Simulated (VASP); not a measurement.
# ZrBr2 under changes of volume

One of the cells (26.803 Å³/atom); the others are scaled copies at fixed shape and fractional positions:

```xyz
3
Lattice="0.0000 3.4258 3.4258 3.4258 0.0000 3.4258 3.4258 3.4258 0.0000" Properties=species:S:1:pos:R:3 pbc="T T T"
Zr    0.0000    0.0000    0.0000
Br    1.7129    1.7129    1.7129
Br    5.1387    5.1387    5.1387
```

The cell was built by a generator and needn't be a form met in nature.

| Property | Result |
| --- | --- |
| Program | VASP 6.6.1 |
| Functional | PBE |
| Potentials or basis | VASP PAW PBE potentials, release 64 (Zr_sv, Br) |
| Cutoff | 520 eV |
| k mesh | 7 × 7 × 7 |
| Occupations | fermi-dirac, width 0.05 eV |
| Spin | no spin polarisation |

| volume (Å³/atom) | energy over the lowest point (meV/atom) | pressure (GPa) |
| --- | --- | --- |
| 24.701 | ? | ? |
| 25.226 | 0.00 | 0.3 |
| 25.752 | 1.06 | -0.8 |
| 26.803 | 13.41 | -2.7 |
| 27.329 | 23.91 | -3.5 |
| 27.854 | 36.84 | -4.2 |

**Question.** What does the run at 24.701 Å³/atom give?

**Answer.** Energy over the lowest point 2.94 meV/atom; pressure 1.6 GPa.

Worked out: A Birch-Murnaghan fit of order 3 (a polynomial in V^(-2/3)) to the other rows has its minimum at 25.34 Å³/atom with B0 = V·E''(V) = 57 GPa and B' = 5.0. It gives 2.95 meV/atom at 24.701 Å³/atom, against the run's 2.94, and -dE/dV = 1.6 GPa, against 1.6.

Energies are extrapolated to zero smearing.

Time and hardware: 6 timed runs behind this (PBE equation of state; inputs of 3 atoms) took 35 to 40 s of wall time each (median 38 s), on one MPI rank of Intel Xeon Platinum 8259CL (Skylake/Cascade Lake). Launch command: `mpirun -np 1 vasp_std > vasp.out`. The hosts were shared with other jobs.
